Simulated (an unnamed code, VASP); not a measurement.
**HOsPt3: VASP beside the unnamed code**

```
H Os Pt
1.0
     4.82352    0.00000    0.00000
     0.00000    4.82352    0.00000
     0.00000    0.00000    4.82352
H Os Pt
1 1 3
Direct
  0.00000 0.00000 0.00000
  0.50000 0.50000 0.50000
  0.50000 0.50000 0.00000
  0.00000 0.50000 0.50000
  0.50000 0.00000 0.50000
```

Change from the starting cell: species swapped into the NaWO3 type (Pm-3m, No. 221).

Alike in both runs: functional PBE; k mesh 8 × 8 × 8; occupations gaussian, width 0.1 eV; no spin polarisation.

The unnamed code relaxed the structure, and its values are those at the end. VASP's run is a single point on that final structure, the one shown.

|  | VASP | unnamed code |
| --- | --- | --- |
| version | VASP 6.6.1 | unnamed code |
| potentials or method | VASP PAW PBE potentials, release 64 (H, Os, Pt) | scalar-relativistic, plane waves, PAW |
| plane-wave cutoff (eV) | 520 | 420 |
| valence electrons in the cell | 39 | 71 |

The unnamed code gave:

```
gap on the k mesh at the Fermi level (eV) : none
pressure (GPa)                            : 0.0
```

**Question.** Which values does VASP return?

**Answer.** gap on the k mesh at the Fermi level (eV): none; pressure (GPa): -0.3.

A gap of «none» marks a metal or a gap that the smearing closes. The two sets of potentials don't hold the same shells in valence.

Spin-orbit coupling is left out, which matters for the levels of Os, Pt.

How long it took:

- unnamed code: 36 s of wall time on 1 thread of an Intel Xeon Platinum 8259CL (Skylake/Cascade Lake), started by `dft run input.yaml --threads 1 --pin off --max-ram 2048MiB --backend cpu --events-out ev --progress --plain --runs-dir out`.

Each run was timed once on a host shared with other jobs, which can slow it. The unnamed code's time covers its whole relaxation, of 4 steps. The unnamed code was a development build. These times show the scale of the cost.
